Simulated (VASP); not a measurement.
# TlCoF3 (Pm-3m) in VASP: single point with LDA

Aim: the single point of TlCoF3 with LDA.

All numbers are computed with VASP 6.6.1; they aren't measurements. Logs are shortened: lines on timing, memory, paths and dates and some standing lists are left out, and cuts for length are marked.

### 1 The crystal as given

It takes space group Pm-3m (No. 221, cubic). The conventional cell has a = 3.942 Å, b = 3.942 Å, c = 3.942 Å, α = 90.00°, β = 90.00°, γ = 90.00°. Around Tl (site symmetry m-3m) lie 12 F at 2.79 Å. Co (site symmetry m-3m) has 6 F at 1.97 Å as nearest neighbours. Around F (site symmetry 4/mmm) lie 2 Co at 1.97 Å.

The cell was built by a generator and needn't be a form met in nature.

### 2 Single point, LDA

INCAR

```
SYSTEM = TlCoF3
  PREC = Accurate
  ENCUT = 520
  EDIFF = 1E-6
  ISMEAR = 0
  SIGMA = 0.08
  LREAL = .False.
  LASPH = .True.
  NELM = 60
  ALGO = Normal
  ISIF = 2
  LWAVE = .False.
  LCHARG = .False.
  GGA = CA
  NBANDS = 30
```

KPOINTS

```
regular mesh
0
Gamma
  6 6 6
  0 0 0
```

POSCAR

```
TlCoF3
1.0
    0.0000000000     -3.9423576000      0.0000000000
    0.0000000000      0.0000000000      3.9423576000
   -3.9423576000      0.0000000000      0.0000000000
Tl Co F
1 1 3
Direct
    0.0000000000      0.0000000000      0.0000000000
    0.5000000000      0.5000000000      0.5000000000
    0.5000000000      0.5000000000      0.0000000000
    0.5000000000      0.0000000000      0.5000000000
    0.0000000000      0.5000000000      0.5000000000
```

Potentials or basis: VASP PAW LDA potentials, release 64 (Tl_d, Co, F).

Launch:

```bash
cat potpaw_LDA.64/Tl_d/POTCAR potpaw_LDA.64/Co/POTCAR potpaw_LDA.64/F/POTCAR > POTCAR
mpirun -np 1 vasp_std > vasp.out
```

OUTCAR:

```text
SYSTEM = TlCoF3
   PREC = Accurate
   ENCUT = 520
   EDIFF = 1E-6
   ISMEAR = 0
   LREAL = .False.
   LASPH = .True.
   NELM = 60
   ISIF = 2
   GGA = CA

 ion  position               nearest neighbor table
   1  0.000  0.000  0.000-   3 2.79   4 2.79   5 2.79   4 2.79   5 2.79   3 2.79   5 2.79   5 2.79
                             3 2.79   4 2.79   4 2.79   3 2.79   2 3.41   2 3.41   2 3.41   2 3.41
   2  0.500  0.500  0.500-   3 1.97   4 1.97   5 1.97   3 1.97   4 1.97   5 1.97   1 3.41   1 3.41
                             1 3.41   1 3.41   1 3.41   1 3.41   1 3.41   1 3.41
   3  0.500  0.500  0.000-   2 1.97   2 1.97   1 2.79   1 2.79   1 2.79   1 2.79
   4  0.500  0.000  0.500-   2 1.97   2 1.97   1 2.79   1 2.79   1 2.79   1 2.79
   5  0.000  0.500  0.500-   2 1.97   2 1.97   1 2.79   1 2.79   1 2.79   1 2.79

  LATTYP: Found a simple cubic cell.
 ALAT       =     3.9423576000

  Lattice vectors:

 A1 = (   0.0000000000,  -3.9423576000,   0.0000000000)
 A2 = (   0.0000000000,   0.0000000000,   3.9423576000)
 A3 = (  -3.9423576000,   0.0000000000,   0.0000000000)

Analysis of symmetry for initial positions (statically):
=====================================================================
 Subroutine PRICEL returns:
 Original cell was already a primitive cell.

 Routine SETGRP: Setting up the symmetry group for a
 simple cubic supercell.

 Subroutine GETGRP returns: Found 48 space group operations
 (whereof 48 operations were pure point group operations)
 out of a pool of 48 trial point group operations.

The static configuration has the point symmetry O_h .

Analysis of symmetry for dynamics (positions and initial velocities):
=====================================================================
 Subroutine PRICEL returns:
 Original cell was already a primitive cell.

 Routine SETGRP: Setting up the symmetry group for a
 simple cubic supercell.

 Subroutine GETGRP returns: Found 48 space group operations
 (whereof 48 operations were pure point group operations)
 out of a pool of 48 trial point group operations.

The dynamic configuration has the point symmetry O_h .

 Subroutine INISYM returns: Found 48 space group operations
 (whereof 48 operations are pure point group operations),
 and found     1 'primitive' translations

----------------------------------------------------------------------------------------

                                     Primitive cell

  volume of cell :      61.2728

  direct lattice vectors                    reciprocal lattice vectors
     0.000000000 -3.942357600  0.000000000     0.000000000 -0.253655325  0.000000000
     0.000000000  0.000000000  3.942357600     0.000000000  0.000000000  0.253655325
    -3.942357600  0.000000000  0.000000000    -0.253655325  0.000000000  0.000000000

  length of vectors
     3.942357600  3.942357600  3.942357600     0.253655325  0.253655325  0.253655325

  position of ions in fractional coordinates (direct lattice)
     0.000000000  0.000000000  0.000000000
     0.500000000  0.500000000  0.500000000
     0.500000000  0.500000000  0.000000000
     0.500000000  0.000000000  0.500000000
     0.000000000  0.500000000  0.500000000

  ion indices of the primitive-cell ions
   primitive index   ion index
                 1           1
                 2           2
                 3           3
                 4           4
                 5           5

----------------------------------------------------------------------------------------

 KPOINTS: regular mesh

Automatic generation of k-mesh.
 Grid dimensions read from file:
 generate k-points for:    6    6    6

 Generating k-lattice:

  Cartesian coordinates                     Fractional coordinates (reciprocal lattice)
     0.000000000 -0.042275888  0.000000000     0.166666667  0.000000000  0.000000000
     0.000000000  0.000000000  0.042275888     0.000000000  0.166666667  0.000000000
    -0.042275888  0.000000000  0.000000000     0.000000000  0.000000000  0.166666667

  Length of vectors
     0.042275888  0.042275888  0.042275888

  Shift w.r.t. Gamma in fractional coordinates (k-lattice)
     0.000000000  0.000000000  0.000000000

 Subroutine IBZKPT returns following result:
 ===========================================

 Found     20 irreducible k-points:

 Following reciprocal coordinates:
            Coordinates               Weight
  0.000000  0.000000  0.000000      1.000000
  0.166667  0.000000  0.000000      6.000000
  0.333333  0.000000  0.000000      6.000000
  0.500000  0.000000  0.000000      3.000000
  0.166667  0.166667  0.000000     12.000000
  0.333333  0.166667  0.000000     24.000000
[... 12 lines left out ...]
  0.500000  0.500000  0.333333      6.000000
  0.500000  0.500000  0.500000      1.000000
   k-points           NKPTS =     20   k-points in BZ     NKDIM =     20   number of bands    NBANDS=     30
   number of dos      NEDOS =    301   number of ions     NIONS =      5
   total plane-waves  NPLWV =  27000
   dimension x,y,z NGX =    30 NGY =   30 NGZ =   30
   dimension x,y,z NGXF=    60 NGYF=   60 NGZF=   60
   ions per type =               1   1   3
   NGX,Y,Z   is equivalent  to a cutoff of  12.65, 12.65, 12.65 a.u.
   NGXF,Y,Z  is equivalent  to a cutoff of  25.30, 25.30, 25.30 a.u.
 SYSTEM =  TlCoF3
   PREC   = accura    normal or accurate (medium, high low for compatibility)
   ISTART =      0    job   : 0-new  1-cont  2-samecut
   ICHARG =      2    charge: 1-file 2-atom 10-const
   ISPIN  =      1    spin polarized calculation?
   LNONCOLLINEAR =      F non collinear calculations
   LSORBIT =      F    spin-orbit coupling
   LASPH  =      T    aspherical Exc in radial PAW
   ENCUT  =  520.0 eV  38.22 Ry    6.18 a.u.   7.33  7.33  7.33*2*pi/ulx,y,z
   NELM   =     60;   NELMIN=  2; NELMDL= -5     # of ELM steps
   EDIFF  = 0.1E-05   stopping-criterion for ELM
   LREAL  =      F    real-space projection
   EDIFFG = 0.1E-04   stopping-criterion for IOM
   NSW    =      0    number of steps for IOM
   IBRION =     -1    ionic relax: 0-MD 1-quasi-New 2-CG
   NFREE  =      0    steps in history (QN), initial steepest desc. (CG)
   ISIF   =      2    stress and relaxation
   ISYM   =      2    0-nonsym 1-usesym 2-fastsym
   POTIM  = 0.5000    time-step for ionic-motion
   TEBEG  =    0.0;   TEEND  =   0.0 temperature during run
   PSTRESS=    0.0 pullay stress
   NELECT =      43.0000    total number of electrons
   NUPDOWN=      -1.0000    fix difference up-down
   EMIN   =  10.00;   EMAX   =-10.00  energy-range for DOS
   EFERMI =   0.00;   METHOD = LEGACY
   ISMEAR =     0;   SIGMA  =   0.08  broadening in eV -4-tet -1-fermi 0-gaus
   EFERMI_NEDOS =   21; number of points for ismear=-14 and -15
   IALGO  =     38    algorithm
   IMIX   =      4    mixing-type and parameters
     AMIX     =   0.40;   BMIX     =  1.00
     AMIX_MAG =   1.60;   BMIX_MAG =  1.00
  volume/ion in A,a.u.               =      12.25        82.70
  Fermi-wavevector in a.u.,A,eV,Ry     =   1.454817  2.749205 28.796620  2.116492
  Thomas-Fermi vector in A             =   2.571923
   LORBIT       =      0    0 simple, 1 ext, 2 COOP (PROOUT), +10 PAW based schemes
   GGA     = CA    functional components
   LHFCALC =     F    Hartree Fock is set to
   AEXX    =    0.0000 exact exchange contribution
   IVDW    =     0    specifies the selected vdW correction
   LEPSILON=     F    determine dielectric tensor
   LRPA    =     F    only Hartree local field effects (RPA)
 non-spin polarized calculation
 Gauss-broadening in eV      SIGMA  =   0.08
  energy-cutoff  :      520.00
  volume of cell :       61.27
 maximum number of plane-waves:      1671
 NGX is ok and might be reduce to    30
   NGX = 15   NGY = 15   NGZ = 15

 number of electron      42.9999965 magnetization

 Free energy of the ion-electron system (eV)
  ---------------------------------------------------
  ext. energy  EPLUGINS =         0.00000000
  ---------------------------------------------------
  free energy    TOTEN  =       -25.74110644 eV

  energy without entropy =      -25.71759438  energy(sigma->0) =      -25.72935041

 E-fermi :   5.3150     XC(G=0): -11.7747

 val. band max:        5.3142820286   @ k =   0.5000   0.1667   0.1667
 cond. band min:       5.3189911968   @ k =   0.5000   0.5000   0.3333
 fundamental gap:      0.0047091682
 Fermi energy:         5.3150452233

 k-point     1 :       0.0000    0.0000    0.0000
  band No.  band energies     occupation
      1     -18.8788      2.00000
      2     -18.0720      2.00000
      3     -18.0720      2.00000
      4      -4.8657      2.00000
      5      -4.8657      2.00000
      6      -4.7390      2.00000
[... 22 lines left out ...]
     29      15.4801      0.00000
     30      20.4563      0.00000

 k-point     2 :       0.1667    0.0000    0.0000
  band No.  band energies     occupation
      1     -18.8214      2.00000
      2     -18.0999      2.00000
      3     -18.0687      2.00000
      4      -4.9047      2.00000
      5      -4.8265      2.00000
      6      -4.7987      2.00000
[... 22 lines left out ...]
     29      16.9177      0.00000
     30      19.3372      0.00000

 k-point     3 :       0.3333    0.0000    0.0000
  band No.  band energies     occupation
      1     -18.6844      2.00000
      2     -18.1764      2.00000
      3     -18.0611      2.00000
      4      -4.9812      2.00000
      5      -4.9092      2.00000
      6      -4.9092      2.00000
[... 22 lines left out ...]
     29      18.3534      0.00000
     30      18.3534      0.00000

 k-point     4 :       0.5000    0.0000    0.0000
  band No.  band energies     occupation
      1     -18.5919      2.00000
      2     -18.2387      2.00000
      3     -18.0570      2.00000
      4      -5.0188      2.00000
      5      -4.9607      2.00000
      6      -4.9607      2.00000
[... 484 lines left out ...]
     29      15.9281      0.00000
     30      16.7050      0.00000

 k-point    19 :       0.5000    0.5000    0.3333
  band No.  band energies     occupation
      1     -18.2361      2.00000
      2     -18.2058      2.00000
      3     -18.2058      2.00000
      4      -4.7991      2.00000
      5      -4.7991      2.00000
      6      -4.7717      2.00000
[... 22 lines left out ...]
     29      15.2312      0.00000
     30      16.1769      0.00000

 k-point    20 :       0.5000    0.5000    0.5000
  band No.  band energies     occupation
      1     -18.2044      2.00000
      2     -18.2044      2.00000
      3     -18.2044      2.00000
      4      -4.7480      2.00000
      5      -4.7480      2.00000
      6      -4.7480      2.00000
[... 22 lines left out ...]
     29      14.3731      0.00000
     30      15.8400      0.00000

------------------------ aborting loop because EDIFF is reached ----------------------------------------

  FORCE on cell =-STRESS in cart. coord.  units (eV):
  Direction    XX          YY          ZZ          XY          YZ          ZX
  --------------------------------------------------------------------------------------
  -------------------------------------------------------------------------------------
  Total       -0.0009034     -0.0009034     -0.0009034     -0.0000000      0.0000000     -0.0000000
  in kB       -0.0236220     -0.0236220     -0.0236220     -0.0000000      0.0000000     -0.0000000
  external PRESSURE =      -0.0236220 kB  Pullay stress =       0.0000000 kB

 VOLUME and BASIS-vectors are now :
 -----------------------------------------------------------------------------
  energy-cutoff  :      520.00
  volume of cell :       61.27
      direct lattice vectors                 reciprocal lattice vectors
     0.000000000 -3.942357600  0.000000000     0.000000000 -0.253655325  0.000000000
     0.000000000  0.000000000  3.942357600     0.000000000  0.000000000  0.253655325
    -3.942357600  0.000000000  0.000000000    -0.253655325  0.000000000  0.000000000

 POSITION                                       TOTAL-FORCE (eV/Angst)
 -----------------------------------------------------------------------------------
      0.00000      0.00000      0.00000         0.000000      0.000000      0.000000
     -1.97118     -1.97118      1.97118         0.000000      0.000000      0.000000
      0.00000     -1.97118      1.97118         0.000000      0.000000      0.000000
     -1.97118     -1.97118      0.00000         0.000000      0.000000      0.000000
     -1.97118      0.00000      1.97118         0.000000      0.000000      0.000000
 -----------------------------------------------------------------------------------
    total drift:                                0.000000     -0.000000      0.000000

  FREE ENERGIE OF THE ION-ELECTRON SYSTEM (eV)
  ---------------------------------------------------
  free  energy   TOTEN  =       -25.7411064368 eV

  energy  without entropy=      -25.7175943751  energy(sigma->0) =      -25.72935041
```

Run time: 27 s. Hardware: 1 thread of AMD EPYC 7R43 (Zen 3), shared host; peak memory 0.13 GiB.

Results:

```
Free energy            : -25.7411 eV
Pressure               : 0.0 GPa
Band gap on the k mesh : none (metal or under the smearing width)
```

Caveat: an odd number of electrons without spin polarisation forces a metal; a magnetic or distorted state may lie lower; the run has no spin polarisation; semilocal functionals often make such compounds metallic where correlation or magnetic order opens a gap, which also shifts bond lengths. With open d or f shells a metallic result of LDA can be an artefact of self-interaction; +U or a hybrid may open a gap.
